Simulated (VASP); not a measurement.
VASP runs on TiN (space group Fm-3m) share one base input (PBE GGA, plane waves, VASP's PBE PAW potentials (set 64)) and change the settings named in each case.

File KPOINTS:
```
Automatic mesh
0
Gamma
9 9 9
0 0 0
```

**INCAR**
```
# general
SYSTEM  = TiN
PREC    = Accurate
ENCUT   = 400
LREAL   = .FALSE.
LASPH   = .TRUE.

# electronic loop
EDIFF   = 1E-6
NELM    = 100
ALGO    = Normal
LMAXMIX = 4

# smearing
ISMEAR  = -1
SIGMA   = 0.1

# functional
GGA     = PE

# ions
ISIF    = 2

# output
LWAVE   = .FALSE.
LCHARG  = .FALSE.
```

File POSCAR:
```
TiN
1.0
  0.0000000000   2.1026000000   2.1026000000
  2.1026000000   0.0000000000   2.1026000000
  2.1026000000   2.1026000000   0.0000000000
Ti N
1 1
Cartesian
  0.0000000000   0.0000000000   0.0000000000
  2.1026000000   2.1026000000   2.1026000000
```

POTCAR, in this order: Ti_sv N (PBE.64 set). Program: vasp_std.

```tsv
change	E(σ→0) (eV/atom)	pressure (GPa)	−TS (eV)
base run	-9.8079	4.63	-0.0247
ISMEAR = 0, SIGMA = 0.05	-9.8081	4.51	-0.0006
ISMEAR = 0, SIGMA = 0.3	-9.8080	4.68	-0.0334
SIGMA = 0.2	-9.8070	5.13	-0.1044
SIGMA = 0.3	-9.8054	6.05	-0.2447
ISMEAR = 1, SIGMA = 0.05	-9.8080	4.51	0.0001
ISMEAR = 1	-9.8079	4.51	0.0002
ISMEAR = -5, SIGMA removed	-9.8050	4.52	0.0000
SIGMA = 0.03, KPOINTS 6×6×6 Γ-centred mesh	-9.8103	4.40	-0.0033
KPOINTS 6×6×6 Γ-centred mesh	-9.8109	4.54	-0.0279
SIGMA = 0.3, KPOINTS 6×6×6 Γ-centred mesh	-9.8107	5.88	-0.2369
SIGMA = 0.03, KPOINTS 7×7×7 Γ-centred mesh	-9.8033	4.54	-0.0041
KPOINTS 7×7×7 Γ-centred mesh	-9.8045	4.67	-0.0271
```
 Energies of different potentials or functionals have different zeros.  At 400 eV the pressure can carry a Pulay error.

Left out are runs that ran out of time, are held back, or changed the cell or the kind of run, fixed moments of cells without a moment, rows past the twelfth, gaps on odd meshes, pressures of charged cells and columns that move by less than the noise.

The structure comes from a computed database's TiN entry; how it stands against other phases isn't given here. The cell was not relaxed at this level, its lattice was scaled by up to 2.5 %. The electron count is odd and the run is not spin-polarised, which forces a metal.
